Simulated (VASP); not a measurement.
Computed with r2SCAN meta-GGA, VASP's PBE PAW potentials (set 64) (plane waves; VASP 6.6.1).

VASP input:

File POSCAR:
```
LiAlO2
1.0
  1.4010965847   0.8089234437   4.7217436557
 -1.4010965847   0.8089234437   4.7217436557
  0.0000000000  -1.6178468874   4.7217436557
Li Al O
1 1 2
Cartesian
  0.0000000000   0.0000000000   0.0000000000
  0.0000000000   0.0000000000   7.0826154836
 -0.0000000000  -0.0000000000   3.3852909133
 -0.0000000000   0.0000000000  10.7799400538
```

KPOINTS:
```
Automatic mesh
0
Gamma
8 8 8
0 0 0
```

**INCAR**
```
SYSTEM = LiAlO2
PREC = Accurate; ENCUT = 520; LREAL = .FALSE.
LASPH = .TRUE.
EDIFF = 1E-6; NELM = 100; ALGO = Normal
LMIXTAU = .TRUE.
ISMEAR = 0; SIGMA = 0.05
METAGGA = R2SCAN
IBRION = 2; NSW = 60; ISIF = 3
EDIFFG = -0.02
LWAVE = .FALSE.; LCHARG = .FALSE.
```

POTCAR, in this order: Li_sv Al O (PBE.64 set). Program: vasp_std.

Question: Estimate the energy per atom (σ→0), volume per atom.

Answer: 
* **energy per atom (σ→0)**: -8.281 eV/atom
* **volume per atom**: 7.96 Å³/atom

### OSZICAR
```
...
DAV:   1    -0.331263938633E+02   -0.61453E-02   -0.35337E-01  1700   0.581E+00    0.474E-01
DAV:   2    -0.331227105189E+02    0.36833E-02   -0.14688E-02  2250   0.123E+00    0.127E-01
DAV:   3    -0.331225387564E+02    0.17176E-03   -0.87545E-04  1900   0.321E-01    0.554E-02
DAV:   4    -0.331223967946E+02    0.14196E-03   -0.36174E-04  1830   0.261E-01    0.285E-02
DAV:   5    -0.331223963245E+02    0.47018E-06   -0.27784E-04  1730   0.261E-01    0.554E-03
DAV:   6    -0.331225132250E+02   -0.11690E-03   -0.46214E-05  1810   0.104E-01    0.446E-03
DAV:   7    -0.331225127019E+02    0.52313E-06   -0.93076E-07  1776   0.126E-02
   3 F= -.33122513E+02 E0= -.33122513E+02  d E =-.304203E-02
```

The structure comes from a computed database's LiAlO2 entry (R-3m); how it stands against other phases isn't given here. This run relaxes it. Symmetry was kept, so distortions that lower it aren't found. The start is the result of an earlier pass.
